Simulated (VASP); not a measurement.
# NbRh: which input changes matter

Which changes to a sound input spoil a run on NbRh, which are harmless, and which give a warning? All runs use r2SCAN. The start is a cell from a database of measured crystal structures.

Method: r2SCAN; plane waves and PAW (Nb_sv, Rh_pv), in VASP 6.6.1.

## Step 1: The starting structure

Symmetry: P4/mmm, No. 123, tetragonal system. The conventional cell has a = 2.842 Å, b = 2.842 Å, c = 3.809 Å, α = 90.00°, β = 90.00°, γ = 90.00°. Nearest to Nb lie 8 Rh at 2.77 Å and 4 Nb at 2.84 Å. Nearest to Rh lie 8 Nb at 2.77 Å and 4 Rh at 2.84 Å. Farther neighbours are not listed.

Structure file:

```cif
data_structure
_symmetry_space_group_name_H-M 'P 1'
_symmetry_Int_Tables_number 1
_cell_length_a 2.8420
_cell_length_b 2.8420
_cell_length_c 3.8090
_cell_angle_alpha 90.000
_cell_angle_beta 90.000
_cell_angle_gamma 90.000
_cell_volume 30.77
loop_
_atom_site_label
_atom_site_type_symbol
_atom_site_fract_x
_atom_site_fract_y
_atom_site_fract_z
_atom_site_occupancy
Nb1 Nb 0.00000 0.00000 0.00000 1
Rh2 Rh 0.50000 0.50000 0.50000 1
```

## Step 2: Reference run

A single point writes out density, ELF and potential. r2SCAN adds the kinetic-energy density, costs more than a GGA and is run with LASPH.

Contents of INCAR:

```
SYSTEM = NbRh
PREC = Accurate
ENCUT = 400
EDIFF = 1E-06
NELM = 100
ISMEAR = -1
SIGMA = 0.05
LREAL = .FALSE.
ALGO = Normal
METAGGA = R2SCAN
LASPH = .TRUE.
NBANDS = 20
LORBIT = 11
LWAVE = .FALSE.
LCHARG = .TRUE.
ISIF = 2
LELF = .TRUE.
LVHAR = .TRUE.
```

Contents of POSCAR:

```
NbRh
1.0
    2.8420000000      0.0000000000      0.0000000000
    0.0000000000      2.8420000000      0.0000000000
    0.0000000000      0.0000000000      3.8090000000
Nb Rh
1 1
Direct
    0.0000000000      0.0000000000      0.0000000000
    0.5000000000      0.5000000000      0.5000000000
```

Contents of KPOINTS:

```
Automatic mesh
0
Gamma
8 8 6
0 0 0
```

The projector-augmented-wave data sets are Nb_sv and Rh_pv (PBE family, release 64).

The run is started by

```
$ mpirun -np 2 vasp_std
```

What it wrote:

```text
[banner, memory and clock lines left out]
running    2 mpi-ranks, on    1 nodes
 distrk:  each k-point on    2 cores,    1 groups
 distr:  one band on    1 cores,    2 groups

 POSCAR found type information on POSCAR NbRh
 POSCAR found :  2 types and       2 ions
|                                                                             |
|               ----> ADVICE to this user running VASP <----                  |
|                                                                             |
|     You enforced a specific xc type in the INCAR file but a different       |
|     [... a line on the potential file left out ...]
|     I HOPE YOU KNOW WHAT YOU ARE DOING!                                     |
|                                                                             |

 LDA part: xc-table for (None), standard interpolation
 POSCAR, INCAR and KPOINTS ok, starting setup
 FFT: planning ... GRIDC
 FFT: planning ... GRID_SOFT
 FFT: planning ... GRID
 WAVECAR not read
 entering main loop
       N       E                     dE             d eps       ncg     rms          rms(c)
DAV:   1     0.236103684637E+03    0.23610E+03   -0.15168E+04  2408   0.132E+03
DAV:   2    -0.513768659340E+02   -0.28748E+03   -0.28064E+03  2648   0.478E+02
DAV:   3    -0.611006025968E+02   -0.97237E+01   -0.94197E+01  3532   0.833E+01
DAV:   4    -0.616639763913E+02   -0.56337E+00   -0.55969E+00  3464   0.156E+01
DAV:   5    -0.616775631532E+02   -0.13587E-01   -0.13579E-01  3560   0.216E+00    0.156E+01
DAV:   6    -0.500852543468E+02    0.11592E+02   -0.10557E+01  2960   0.325E+01    0.382E+00
DAV:   7    -0.499737424035E+02    0.11151E+00   -0.40575E+00  3280   0.134E+01    0.324E+00
DAV:   8    -0.498808038702E+02    0.92939E-01   -0.57194E-01  2680   0.535E+00    0.110E+00
DAV:   9    -0.498946777034E+02   -0.13874E-01   -0.64839E-02  3220   0.242E+00    0.447E-01
DAV:  10    -0.498944470331E+02    0.23067E-03   -0.43579E-03  3112   0.640E-01    0.195E-01
DAV:  11    -0.498945677806E+02   -0.12075E-03   -0.13048E-03  2792   0.341E-01    0.341E-02
DAV:  12    -0.498945408168E+02    0.26964E-04   -0.69521E-05  3116   0.820E-02    0.137E-02
DAV:  13    -0.498945405902E+02    0.22658E-06   -0.60002E-06  3020   0.233E-02
   1 F= -.49894541E+02 E0= -.49887048E+02  d E =-.149861E-01
```

It took 33 s on 2 MPI ranks of AMD EPYC 9R45, shared host; peak memory 0.23 GiB; 64 s of CPU time.

Lines that name or quote the potential files are left out of all logs, and their timing lines are given in words.

Parts of OUTCAR (step 2):

```text
ion  position               nearest neighbor table
   1  0.000  0.000  0.000-   2 2.77   2 2.77   2 2.77   2 2.77   2 2.77   2 2.77   2 2.77   2 2.77

  LATTYP: Found a simple tetragonal cell.
 ALAT       =     2.8420000000
 C/A-ratio  =     1.3402533427

 Subroutine GETGRP returns: Found 16 space group operations
 (whereof 16 operations were pure point group operations)

The static configuration has the point symmetry D_4h.

 Found     60 irreducible k-points:

   k-points           NKPTS =     60   k-points in BZ     NKDIM =     60   number of bands    NBANDS=     20

   dimension x,y,z NGX =    20 NGY =   20 NGZ =   28
   dimension x,y,z NGXF=    40 NGYF=   40 NGZF=   56

   ENCUT  =  400.0 eV  29.40 Ry    5.42 a.u.   4.63  4.63  6.21*2*pi/ulx,y,z

   NELECT =      28.0000    total number of electrons

 k-points in reciprocal lattice and weights: Automatic mesh
   0.00000000  0.00000000  0.00000000       0.003
   0.12500000  0.00000000  0.00000000       0.010
   0.25000000  0.00000000  0.00000000       0.010
   0.37500000  0.00000000  0.00000000       0.010
   0.50000000  0.00000000  0.00000000       0.005
   0.12500000  0.12500000  0.00000000       0.010
   0.25000000  0.12500000  0.00000000       0.021
   0.37500000  0.12500000  0.00000000       0.021
   0.50000000  0.12500000  0.00000000       0.010
[...]
0.50000000  0.37500000  0.50000000       0.010
   0.50000000  0.50000000  0.50000000       0.003

 average (electrostatic) potential at core
       1 -81.7854       2 -75.2852

 E-fermi :  12.0649

 k-point     1 :       0.0000    0.0000    0.0000
  band No.  band energies     occupation
    ...
     10       6.8062      2.00000
     11       9.6726      2.00000
     12       9.6726      2.00000
     13      11.0730      2.00000
     14      11.2918      2.00000
     15      13.3621      0.00000
     16      16.3987      0.00000
     17      16.3987      0.00000
     18      16.7153      0.00000
     19      16.7507      0.00000
    ...

 k-point     2 :       0.1250    0.0000    0.0000
  band No.  band energies     occupation
    ...
     10       7.1091      2.00000
     11       9.4798      2.00000
     12       9.7898      2.00000
     13      11.0957      2.00000
     14      11.2858      2.00000
     15      13.3620      0.00000
     16      14.1459      0.00000
     17      16.0755      0.00000
     18      16.2252      0.00000
     19      19.2698      0.00000
    ...

 k-point     3 :       0.2500    0.0000    0.0000
  band No.  band energies     occupation
    ...
     10       7.9659      2.00000
     11       9.0796      2.00000
     12      10.1016      2.00000
     13      10.6589      2.00000
     14      11.4427      1.99999
     15      12.2038      0.11710
     16      13.7779      0.00000
     17      14.8241      0.00000
     18      15.7778      0.00000
     19      20.9551      0.00000
    ...

  Total        0.6689757      0.6689757      0.6372504      0.0000000     -0.0000000      0.0000000
  in kB       34.8386910     34.8386910     33.1865093      0.0000000     -0.0000000      0.0000000
  external PRESSURE =      34.2879638 kB  Pullay stress =       0.0000000 kB

  energy-cutoff  :      400.00
  volume of cell :       30.77
      direct lattice vectors                 reciprocal lattice vectors
     2.842000000  0.000000000  0.000000000     0.351864884  0.000000000  0.000000000
     0.000000000  2.842000000  0.000000000     0.000000000  0.351864884  0.000000000
     0.000000000  0.000000000  3.809000000     0.000000000  0.000000000  0.262536099

 POSITION                                       TOTAL-FORCE (eV/Angst)
 -----------------------------------------------------------------------------------
      0.00000      0.00000      0.00000         0.000000      0.000000      0.000000
      1.42100      1.42100      1.90450         0.000000      0.000000      0.000000
 -----------------------------------------------------------------------------------
    total drift:                               -0.000000      0.000000      0.000000

  FREE ENERGIE OF THE ION-ELECTRON SYSTEM (eV)
  ---------------------------------------------------
  free  energy   TOTEN  =       -49.8945405902 eV

  energy  without entropy=      -49.8795545232  energy(sigma->0) =      -49.88704756

 total charge
# of ion       s       p       d       tot
------------------------------------------
    1        2.221   6.022   2.409  10.651
    2        0.472   6.315   7.173  13.960
--------------------------------------------------
tot          2.693  12.337   9.582  24.612

[... 3 further parts left out ...]
```

The k-mesh is coarse for a metal. The PAW data sets were made with PBE, which is usual practice but a small mismatch for other functionals. At this level the cell is under a pressure of 3.4 GPa, so at these settings it is away from equilibrium.

Numbers from this step:

```yaml
electronic_steps: 13
electrons: 28
bands: 20
irreducible_k_points: 60
symmetry_operations: 16
free_energy_toten: -49.89 eV
energy_at_zero_smearing: -49.89 eV
fermi_energy: 12.06 eV
pressure: 3.429 GPa
metallic: yes
```

Valence density in the ac plane at fractional y = 0.000, with atoms of Nb within 0.2 Å of it. It is the smooth field of the valence electrons, not physical close to the nuclei.

Ten even steps from '0' (0.2 e/Å³) to '9' (7.6 e/Å³):
```
986420000002468
765310000001356
443100000000134
211000000000011
000000000000000
000000000000000
000000000000000
000000000000000
000000000000000
000000000000000
000000000000000
000000000000000
000000000000000
000000000000000
000000000000000
211000000000011
443100000000134
765310000001356
986420000002468
997420000002479
```
Columns run along a (2.8 Å), rows up along c (3.8 Å). Atoms in or near the plane, at fractional coordinates: Nb at (0.00, 0.00).

Electrostatic potential energy in the ac plane at fractional y = 0.000, with atoms of Nb within 0.2 Å of it. With pseudopotentials it is smooth inside the atoms' cores, unlike the true potential.

Values in eV, 18 rows by 15 columns, each cell a mean:
```
-72 -72 -69 -57 -40 -19  -6  -3  -3  -6 -19 -40 -57 -69 -72
-70 -67 -61 -48 -31 -13  -4  -2  -2  -4 -13 -31 -48 -61 -67
-56 -53 -46 -33 -18  -6  -2  -1  -1  -2  -6 -18 -33 -46 -53
-35 -33 -26 -16  -7  -3  -1   0   0  -1  -3  -7 -16 -26 -33
-14 -13  -9  -5  -2  -1   1   1   1   1  -1  -2  -5  -9 -13
 -3  -3  -2  -1   0   1   1   2   2   1   1   0  -1  -2  -3
  0   0   1   1   1   1   1   1   1   1   1   1   1   1   0
  2   2   2   2   2   2   1   0   0   1   2   2   2   2   2
  3   3   3   3   2   1   0   0   0   0   1   2   3   3   3
  2   2   2   2   2   1   1   0   0   1   1   2   2   2   2
  1   1   1   1   1   2   1   1   1   1   2   1   1   1   1
 -3  -3  -2  -1   0   1   1   2   2   1   1   0  -1  -2  -3
-12 -11  -8  -5  -2  -1   1   1   1   1  -1  -2  -5  -8 -11
-33 -30 -24 -15  -6  -3  -1   1   1  -1  -3  -6 -15 -24 -30
-54 -52 -44 -32 -17  -6  -2  -1  -1  -2  -6 -17 -32 -44 -52
-69 -66 -60 -47 -30 -12  -4  -2  -2  -4 -12 -30 -47 -60 -66
-72 -72 -68 -57 -39 -19  -5  -3  -3  -5 -19 -39 -57 -68 -72
-72 -72 -72 -60 -43 -22  -6  -4  -4  -6 -22 -43 -60 -72 -72
```
Columns run along a (2.8 Å; values clipped at the 3rd and 97th percentile), rows up along c (3.8 Å). Atoms in or near the plane, at fractional coordinates: Nb at (0.00, 0.00).

ELF in the ac plane at fractional y = 0.000, with atoms of Nb within 0.2 Å of it. It is the smooth field of the valence electrons, not physical close to the nuclei.

Values, 18 rows by 15 columns, each cell a mean:
```
0.72 0.71 0.72 0.71 0.63 0.40 0.25 0.29 0.29 0.25 0.40 0.63 0.71 0.72 0.71
0.73 0.73 0.71 0.67 0.52 0.31 0.24 0.32 0.32 0.24 0.31 0.52 0.67 0.71 0.73
0.69 0.68 0.63 0.52 0.34 0.22 0.26 0.35 0.35 0.26 0.22 0.34 0.52 0.63 0.68
0.49 0.46 0.39 0.27 0.20 0.22 0.31 0.38 0.38 0.31 0.22 0.20 0.27 0.39 0.46
0.21 0.19 0.17 0.16 0.20 0.28 0.36 0.40 0.40 0.36 0.28 0.20 0.16 0.17 0.19
0.11 0.12 0.15 0.20 0.27 0.33 0.37 0.39 0.39 0.37 0.33 0.27 0.20 0.15 0.12
0.18 0.19 0.23 0.28 0.32 0.35 0.36 0.36 0.36 0.36 0.35 0.32 0.28 0.23 0.19
0.27 0.27 0.29 0.31 0.33 0.34 0.34 0.34 0.34 0.34 0.34 0.33 0.31 0.29 0.27
0.30 0.31 0.31 0.32 0.33 0.34 0.33 0.33 0.33 0.33 0.34 0.33 0.32 0.31 0.31
0.28 0.28 0.29 0.32 0.33 0.34 0.34 0.34 0.34 0.34 0.34 0.33 0.32 0.29 0.28
0.19 0.20 0.23 0.28 0.33 0.35 0.36 0.36 0.36 0.36 0.35 0.33 0.28 0.23 0.20
0.12 0.12 0.15 0.21 0.28 0.34 0.37 0.39 0.39 0.37 0.34 0.28 0.21 0.15 0.12
0.19 0.18 0.16 0.16 0.20 0.28 0.36 0.40 0.40 0.36 0.28 0.20 0.16 0.16 0.18
0.46 0.43 0.36 0.26 0.19 0.22 0.32 0.39 0.39 0.32 0.22 0.19 0.26 0.36 0.43
0.68 0.67 0.61 0.49 0.32 0.22 0.26 0.35 0.35 0.26 0.22 0.32 0.49 0.61 0.67
0.73 0.73 0.71 0.66 0.51 0.30 0.24 0.32 0.32 0.24 0.30 0.51 0.66 0.71 0.73
0.72 0.72 0.72 0.71 0.62 0.40 0.25 0.29 0.29 0.25 0.40 0.62 0.71 0.72 0.72
0.71 0.70 0.71 0.71 0.66 0.44 0.26 0.28 0.28 0.26 0.44 0.66 0.71 0.71 0.70
```
Columns run along a (2.8 Å), rows up along c (3.8 Å). Atoms in or near the plane, at fractional coordinates: Nb at (0.00, 0.00).

The pressure is 3.43 GPa and the largest force 0.000 eV/Å, so the cell is not at a minimum at these settings.

## Step 3: A single point (r2SCAN), changed input

A single point gives energy, forces and stress at these settings. Some settings are moved from the usual, to see what they do.

Contents of INCAR:

```
SYSTEM = NbRh
PREC = Accurate
ENCUT = 600
EDIFF = 1E-06
NELM = 100
ISMEAR = -1
SIGMA = 0.05
LREAL = .FALSE.
ALGO = Normal
METAGGA = R2SCAN
LASPH = .TRUE.
NBANDS = 20
LORBIT = 11
LWAVE = .FALSE.
LCHARG = .FALSE.
KPAR = 2
ISIF = 2
BMIX = 0.5
```

POSCAR is that of step 2.

KPOINTS is that of step 2.

The run is started by

```
$ mpirun -np 2 vasp_std
```

What it wrote:

```text
[banner, memory and clock lines left out]
running    2 mpi-ranks, on    1 nodes
 distrk:  each k-point on    1 cores,    2 groups
 distr:  one band on    1 cores,    1 groups

 POSCAR found type information on POSCAR NbRh
 POSCAR found :  2 types and       2 ions
 [... a notice as in an earlier step ...]

 LDA part: xc-table for (None), standard interpolation
 POSCAR, INCAR and KPOINTS ok, starting setup
 FFT: planning ... GRIDC
 FFT: planning ... GRID_SOFT
 FFT: planning ... GRID
 WAVECAR not read
 entering main loop
       N       E                     dE             d eps       ncg     rms          rms(c)
DAV:   1     0.317731385044E+03    0.31773E+03   -0.18818E+04  2400   0.177E+03
DAV:   2    -0.463493359367E+02   -0.36408E+03   -0.35540E+03  2564   0.587E+02
DAV:   3    -0.609295520556E+02   -0.14580E+02   -0.13769E+02  3848   0.107E+02
DAV:   4    -0.616435038912E+02   -0.71395E+00   -0.70795E+00  3336   0.177E+01
DAV:   5    -0.616738371607E+02   -0.30333E-01   -0.30308E-01  3716   0.332E+00    0.154E+01
DAV:   6    -0.501276494036E+02    0.11546E+02   -0.11533E+01  2984   0.352E+01    0.413E+00
DAV:   7    -0.501077014878E+02    0.19948E-01   -0.59413E+00  3360   0.163E+01    0.430E+00
DAV:   8    -0.498719537439E+02    0.23575E+00   -0.13073E+00  2948   0.779E+00    0.108E+00
DAV:   9    -0.498881911428E+02   -0.16237E-01   -0.43952E-02  2984   0.196E+00    0.390E-01
DAV:  10    -0.498896864322E+02   -0.14953E-02   -0.62717E-03  3556   0.638E-01    0.148E-01
DAV:  11    -0.498897701641E+02   -0.83732E-04   -0.15024E-03  3296   0.366E-01    0.447E-02
DAV:  12    -0.498897396468E+02    0.30517E-04   -0.10290E-04  3368   0.111E-01    0.162E-02
DAV:  13    -0.498897337306E+02    0.59162E-05   -0.16085E-05  3200   0.429E-02    0.637E-03
DAV:  14    -0.498897336250E+02    0.10567E-06   -0.79107E-07  1828   0.851E-03
   1 F= -.49889734E+02 E0= -.49882250E+02  d E =-.149665E-01
```

It took 49 s on 2 MPI ranks; peak memory 0.32 GiB; 96 s of CPU time.

OUTCAR, selected parts (step 3):

```text
The static configuration has the point symmetry D_4h.

 Found     60 irreducible k-points:

   dimension x,y,z NGX =    24 NGY =   24 NGZ =   30
   dimension x,y,z NGXF=    48 NGYF=   48 NGZF=   60

   ENCUT  =  600.0 eV  44.10 Ry    6.64 a.u.   5.68  5.68  7.61*2*pi/ulx,y,z

   NELECT =      28.0000    total number of electrons

 E-fermi :  12.0625

 k-point     1 :       0.0000    0.0000    0.0000
  band No.  band energies     occupation
    ...
     10       6.8041      2.00000
     11       9.6698      2.00000
     12       9.6698      2.00000
     13      11.0701      2.00000
     14      11.2889      2.00000
     15      13.3593      0.00000
     16      16.3953      0.00000
     17      16.3953      0.00000
     18      16.7141      0.00000
     19      16.7483      0.00000
    ...

 k-point     2 :       0.1250    0.0000    0.0000
  band No.  band energies     occupation
    ...
     10       7.1068      2.00000
     11       9.4773      2.00000
     12       9.7871      2.00000
     13      11.0929      2.00000
     14      11.2831      2.00000
     15      13.3593      0.00000
     16      14.1437      0.00000
     17      16.0735      0.00000
     18      16.2223      0.00000
     19      19.2678      0.00000
    ...

  Total        0.8039339      0.8039339      0.7679926      0.0000000     -0.0000000      0.0000000
  in kB       41.8669945     41.8669945     39.9952553      0.0000000     -0.0000000      0.0000000
  external PRESSURE =      41.2430814 kB  Pullay stress =       0.0000000 kB

  energy-cutoff  :      600.00
  volume of cell :       30.77
      direct lattice vectors                 reciprocal lattice vectors
     2.842000000  0.000000000  0.000000000     0.351864884  0.000000000  0.000000000
     0.000000000  2.842000000  0.000000000     0.000000000  0.351864884  0.000000000
     0.000000000  0.000000000  3.809000000     0.000000000  0.000000000  0.262536099

 POSITION                                       TOTAL-FORCE (eV/Angst)
 -----------------------------------------------------------------------------------
      0.00000      0.00000      0.00000         0.000000      0.000000      0.000000
      1.42100      1.42100      1.90450         0.000000      0.000000      0.000000
 -----------------------------------------------------------------------------------
    total drift:                                0.000000      0.000000     -0.000000

  FREE ENERGIE OF THE ION-ELECTRON SYSTEM (eV)
  ---------------------------------------------------
  free  energy   TOTEN  =       -49.8897336250 eV

  energy  without entropy=      -49.8747671739  energy(sigma->0) =      -49.88225040

 total charge
# of ion       s       p       d       tot
------------------------------------------
    1        2.223   6.022   2.399  10.643
    2        0.472   6.314   7.174  13.961
--------------------------------------------------
tot          2.695  12.336   9.573  24.604

[... 5 parts as in an earlier step ...]

[... 5 further parts left out ...]
```

BMIX and ALGO act on the way to self-consistency or on speed; a fully converged result doesn't depend on them, though slow mixing can meet EDIFF with the stress still off. At this level the cell is under a pressure of 4.1 GPa, so at these settings it is away from equilibrium.

Numbers from this step:

| Quantity | Value |
| --- | --- |
| electronic steps | 14 |
| energy at zero smearing | -49.88 eV |
| pressure | 4.124 GPa |

Against the reference run the energy at zero smearing moves by +2.40 meV an atom and the pressure by +0.70 GPa.

## Step 4: Total energy, forces and stress (r2SCAN), changed input

This step: r2SCAN, spin-polarised from a ferromagnetic start; plane waves and PAW (Nb_sv, Rh_pv) (VASP 6.6.1).

This run is made with a changed input; what comes of it follows.

INCAR: that of step 3 with these lines changed.

```diff
@@ -2,5 +2,5 @@
 PREC = Accurate
-ENCUT = 600
+ENCUT = 400
 EDIFF = 1E-06
-NELM = 100
+NELM = 98
 ISMEAR = -1
@@ -17,2 +17,3 @@
 ISIF = 2
-BMIX = 0.5
+ISPIN = 2
+MAGMOM = 1.0
```

POSCAR is that of step 3.

KPOINTS is that of step 3.

The run is started by

```
$ mpirun -np 2 vasp_std
```

What it wrote:

```text
running    2 mpi-ranks, on    1 nodes
[...]
-----------------------------------------------------------------------------
|                                                                             |
|     EEEEEEE  RRRRRR   RRRRRR   OOOOOOO  RRRRRR      ###     ###     ###     |
|     E        R     R  R     R  O     O  R     R     ###     ###     ###     |
|     E        R     R  R     R  O     O  R     R     ###     ###     ###     |
|     EEEEE    RRRRRR   RRRRRR   O     O  RRRRRR       #       #       #      |
|     E        R   R    R   R    O     O  R   R                               |
|     E        R    R   R    R   O     O  R    R      ###     ###     ###     |
|     EEEEEEE  R     R  R     R  OOOOOOO  R     R     ###     ###     ###     |
|                                                                             |
|     ERROR: You have set 1 value(s) for MAGMOM; however for                  |
|     spin-polarized calculations (ISPIN=2), MAGMOM has to be a list of       |
|     NIONS values. NIONS=2 in your calculation.                              |
|                                                                             |
|       ---->  I REFUSE TO CONTINUE WITH THIS SICK JOB ... BYE!!! <----       |
|                                                                             |
 -----------------------------------------------------------------------------

1
1
```

Elapsed: 2.6 s, on 2 MPI ranks.

The input was rejected at the start.

VASP's message: “ERROR: You have set 1 value(s) for MAGMOM; however for spin-polarized calculations (ISPIN=2), MAGMOM has to be a list of”. No number of this run is used.

The fault in the input: wrong count of starting moments (ISPIN = 2 and MAGMOM = "1.0"). MAGMOM needs one number an atom.

(Part 1 of 3 ends here.)

[Lines on the potential files, build, host, timing and source positions are cut from VASP's logs without a mark.]

[Logs are printed without paths, hosts, clocks, repeated set-up lines and the standing remarks that a program may print on its own settings, such as how far it seeks lower states.]

[Hosts, paths, dates, database ids (printed as entryN), source tags and the programs' standing remarks are cut or masked in the printed files.]

[A measured line is paired with the nearest computed mode of its activity, which favours agreement.]

[In band tables of VASP the shares of atoms and orbitals are scaled to a sum of 1 inside the atoms' spheres.]
